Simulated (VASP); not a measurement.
Calculation: PBEsol GGA, VASP's PBE PAW potentials (set 64) (plane waves; VASP 6.6.1).

VASP ran on this input.

**POSCAR**
```
ZrO2
1
    5.2020360000     0.0000000000     0.0000000000
    0.0000000000     4.9965200000     0.0000000000
    0.0000000000     0.0000000000     5.0225530000
Zr O
4 8
Direct
  0.0302700000   0.7335400000   0.7490600000
  0.9697300000   0.2664600000   0.2490600000
  0.4697300000   0.7335400000   0.2490600000
  0.5302700000   0.2664600000   0.7490600000
  0.2298800000   0.4633000000   0.5008400000
  0.7701200000   0.5367000000   0.0008400000
  0.2701200000   0.4633000000   0.0008400000
  0.7298800000   0.5367000000   0.5008400000
  0.3650300000   0.9326400000   0.6061100000
  0.6349700000   0.0673600000   0.1061100000
  0.1349700000   0.9326400000   0.1061100000
  0.8650300000   0.0673600000   0.6061100000
```

### KPOINTS
```
Automatic mesh
0
Gamma
5 6 5
0 0 0
```

INCAR:
```
SYSTEM = ZrO2
PREC = Accurate; ENCUT = 400; LREAL = .False.
LASPH = .True.
EDIFF = 1E-6; NELM = 100; ALGO = Normal
LMAXMIX = 4
ISMEAR = 0; SIGMA = 0.05
GGA = PS
ISIF = 2
LWAVE = .False.; LCHARG = .False.
```

POTCAR, in this order: Zr_sv O (PBE.64 set). Program: vasp_std.

What VASP printed:

File OSZICAR:
```
       N       E                     dE             d eps       ncg     rms          rms(c)
DAV:   1     0.817156660580E+03    0.81716E+03   -0.47506E+04  4104   0.142E+03
DAV:   2    -0.715370735530E+02   -0.88869E+03   -0.86097E+03  5044   0.435E+02
DAV:   3    -0.136445441066E+03   -0.64908E+02   -0.64615E+02  5423   0.112E+02
DAV:   4    -0.141338146252E+03   -0.48927E+01   -0.48895E+01  6376   0.246E+01
DAV:   5    -0.141512249281E+03   -0.17410E+00   -0.17409E+00  5200   0.397E+00    0.588E+01
DAV:   6    -0.120009920772E+03    0.21502E+02   -0.11276E+02  5209   0.493E+01    0.263E+01
DAV:   7    -0.120125078968E+03   -0.11516E+00   -0.85098E+00  5744   0.116E+01    0.136E+01
DAV:   8    -0.120064074676E+03    0.61004E-01   -0.77391E-01  5023   0.439E+00    0.137E+00
DAV:   9    -0.120052826979E+03    0.11248E-01   -0.19405E-01  4920   0.170E+00    0.683E-01
DAV:  10    -0.120051891505E+03    0.93547E-03   -0.29121E-02  4887   0.917E-01    0.269E-01
DAV:  11    -0.120052259179E+03   -0.36767E-03   -0.23101E-03  5312   0.249E-01    0.664E-02
DAV:  12    -0.120052245372E+03    0.13807E-04   -0.63996E-04  4662   0.107E-01    0.598E-02
DAV:  13    -0.120052224553E+03    0.20820E-04   -0.26294E-04  4752   0.770E-02    0.285E-02
DAV:  14    -0.120052221334E+03    0.32190E-05   -0.21069E-05  4728   0.237E-02    0.313E-03
DAV:  15    -0.120052221790E+03   -0.45648E-06   -0.20465E-06  3144   0.751E-03
   1 F= -.12005222E+03 E0= -.12005222E+03  d E =-.872198E-14
```

File OUTCAR:
```
------------------------ aborting loop because EDIFF is reached ----------------------------------------
  FORCE on cell =-STRESS in cart. coord.  units (eV):
  Direction    XX          YY          ZZ          XY          YZ          ZX
  --------------------------------------------------------------------------------------
  Total        2.2275152      2.9014718      1.9002824      0.0000000      0.0000000      0.0000000
  in kB       27.3379372     35.6092996     23.3218623      0.0000000      0.0000000      0.0000000
  external PRESSURE =      28.7563664 kB  Pullay stress =       0.0000000 kB
  volume of cell :      130.55
      direct lattice vectors                 reciprocal lattice vectors
     5.202036000  0.000000000  0.000000000     0.192232426  0.000000000  0.000000000
     0.000000000  4.996520000  0.000000000     0.000000000  0.200139297  0.000000000
     0.000000000  0.000000000  5.022553000     0.000000000  0.000000000  0.199101931
 POSITION                                       TOTAL-FORCE (eV/Angst)
 -----------------------------------------------------------------------------------
      0.15747      3.66515      3.76219        -0.022971     -0.159126     -0.084298
      5.04457      1.33137      1.25092         0.022971      0.159126     -0.084298
      2.44355      3.66515      1.25092         0.022971     -0.159126     -0.084298
      2.75848      1.33137      3.76219        -0.022971      0.159126     -0.084298
      1.19584      2.31489      2.51550         0.107187     -0.088811      0.071641
      4.00619      2.68163      0.00422        -0.107187      0.088811      0.071641
      1.40517      2.31489      0.00422        -0.107187     -0.088811      0.071641
      3.79686      2.68163      2.51550         0.107187      0.088811      0.071641
      1.89890      4.65995      3.04422        -0.010431     -0.114696      0.012657
      3.30314      0.33657      0.53294         0.010431      0.114696      0.012657
      0.70212      4.65995      0.53294         0.010431     -0.114696      0.012657
      4.49992      0.33657      3.04422        -0.010431      0.114696      0.012657
 -----------------------------------------------------------------------------------
    total drift:                                0.000000      0.000000      0.000939
  FREE ENERGIE OF THE ION-ELECTRON SYSTEM (eV)
  ---------------------------------------------------
  free  energy   TOTEN  =      -120.0522217901 eV

  energy  without entropy=     -120.0522217901  energy(sigma->0) =     -120.05222179
```
(Selected blocks of OUTCAR.)

### OUTCAR
```
 val. band max:        6.6823435179   @ k =   0.0000   0.0000   0.0000

 cond. band min:      10.6742886629   @ k =   0.2000   0.5000   0.4000


 Fermi energy:         6.9262869657

 k-point     1 :       0.0000    0.0000    0.0000
  band No.  band energies     occupation
      1     -40.5538      2.00000
      2     -40.4775      2.00000
      3     -40.4754      2.00000
      4     -40.4713      2.00000
      5     -19.3709      2.00000
      6     -19.3656      2.00000
      7     -19.3373      2.00000
      8     -18.8520      2.00000
      9     -18.7527      2.00000
     10     -18.7234      2.00000
     11     -18.7205      2.00000
     12     -18.6749      2.00000
     13     -18.6516      2.00000
     14     -18.5103      2.00000
     15     -18.4785      2.00000
     16     -18.4648      2.00000
     17     -11.1164      2.00000
     18      -9.9311      2.00000
     19      -9.7847      2.00000
     20      -9.7800      2.00000
     21      -8.9790      2.00000
     22      -8.8779      2.00000
     23      -8.8272      2.00000
     24      -8.5863      2.00000
     25       1.2104      2.00000
     26       1.3667      2.00000
     27       1.4999      2.00000
     28       1.8691      2.00000
     29       2.0786      2.00000
     30       2.1415      2.00000
     31       3.6265      2.00000
     32       3.6386      2.00000
     33       3.7304      2.00000
     34       3.8331      2.00000
     35       4.1702      2.00000
     36       4.3091      2.00000
     37       4.6095      2.00000
     38       4.6567      2.00000
     39       4.7334      2.00000
     40       5.1297      2.00000
     41       5.2047      2.00000
     42       5.4567      2.00000
     43       5.6025      2.00000
     44       5.7637      2.00000
     45       5.8960      2.00000
     46       6.4296      2.00000
     47       6.5748      2.00000
     48       6.6823      2.00000
     49      11.2355      0.00000
     50      11.2579      0.00000
     51      11.5061      0.00000
...
```

At this cut-off the stress carries a Pulay error, which pulls relaxed volumes low.

The structure comes from a computed database's ZrO2 entry; how it stands against other phases isn't given here. The cell was not relaxed at this level.
